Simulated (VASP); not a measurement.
Calculation: PBEsol GGA, VASP's PBE PAW potentials (set 64) (plane waves; VASP).

The input files of a VASP run:

### INCAR
```
IBRION=2
SYSTEM=MgSe
ALGO=Normal   # blocked Davidson
LWAVE=.False.
GGA=PS   # PBEsol
LREAL=.False.   # projection in real space or not
ISIF=3   # ions, shape and volume
EDIFF=1E-6
ISMEAR=0
ENCUT=500   # plane-wave cut-off (eV)
PSTRESS=50   # kbar
NELM=100
NSW=40   # most ionic steps
EDIFFG=-0.02   # ionic stop
LASPH=.True.   # aspherical one-centre terms
LMAXMIX=4
SIGMA=0.05
LCHARG=.False.
PREC=Accurate
```

File KPOINTS:
```
Automatic mesh
0
Gamma
8 8 8
0 0 0
```

File POSCAR:
```
MgSe
1
    0.0000000000     2.9679665626     2.9679665626
    2.9679665626     0.0000000000     2.9679665626
    2.9679665626     2.9679665626     0.0000000000
Mg Se
1 1
Direct
  0.0000000000   0.0000000000   0.0000000000
  0.2500000000   0.2500000000   0.2500000000
```

POTCAR, in this order: Mg Se (PBE.64 set). Program: vasp_std.

Energy and stress use the plane-wave basis of the starting cell.

Question: Predict the energy per atom (σ→0), volume per atom, band gap (on the k-mesh).

Answer: 
The energy per atom (σ→0) comes out as -3.971 eV/atom. The band gap (on the k-mesh) comes out as 2.91 eV. The volume per atom is 23.97 Å^3/atom.

### OSZICAR
```
...
       N       E                     dE             d eps       ncg     rms          rms(c)
DAV:   1    -0.797190830530E+01   -0.89599E-01   -0.59590E-01   472   0.458E+00    0.885E-01
DAV:   2    -0.794639582949E+01    0.25512E-01   -0.63044E-02   480   0.130E+00    0.307E-01
DAV:   3    -0.794255389810E+01    0.38419E-02   -0.20082E-02   496   0.722E-01    0.174E-01
DAV:   4    -0.794248501026E+01    0.68888E-04   -0.15763E-04   512   0.101E-01    0.118E-01
DAV:   5    -0.794244222622E+01    0.42784E-04   -0.80695E-05   496   0.679E-02    0.194E-02
DAV:   6    -0.794244229657E+01   -0.70353E-07   -0.75760E-07   576   0.751E-03
   3 F= -.64461536E+01 E0= -.64461536E+01  d E =-.721656E-01
```

The structure was generated: MgSe was put into the zinc blende type (F-43m), which need not be its known phase. This run relaxes it under an external pressure of 5 GPa. Symmetry was kept, so distortions that lower it aren't found.
